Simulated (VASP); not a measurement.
Here is the system:

```
CdH2O2
1.0
    3.51553     0.00000     0.00000
   -1.75777     3.04454     0.00000
    0.00000     0.00000     4.64298
Cd H O
1 2 2
Direct
  0.00000   0.00000   0.00000
  0.66667   0.33333   0.55096
  0.33333   0.66667   0.44904
  0.66667   0.33333   0.75937
  0.33333   0.66667   0.24063
```

Computed with PBE GGA, VASP's PBE PAW potentials (set 64) (plane waves; VASP). Numerical set-up: 520 eV cut-off, 6×6×4 Γ-centred mesh, Gaussian smearing of 0.050 eV, potentials Cd H O.

### Question
Estimate the energy per atom (σ→0), pressure, largest force.

### Answer

| Quantity | Result |
|---|---|
| energy per atom (σ→0) | -4.512 eV/atom |
| pressure | 42.6 kbar |
| largest force | 0.368 eV/Å |

Only differences to runs with the same potentials and settings are physical.

The structure comes from a computed database's CdH2O2 entry (P-3m1); how it stands against other phases isn't given here. The cell was not relaxed at this level.
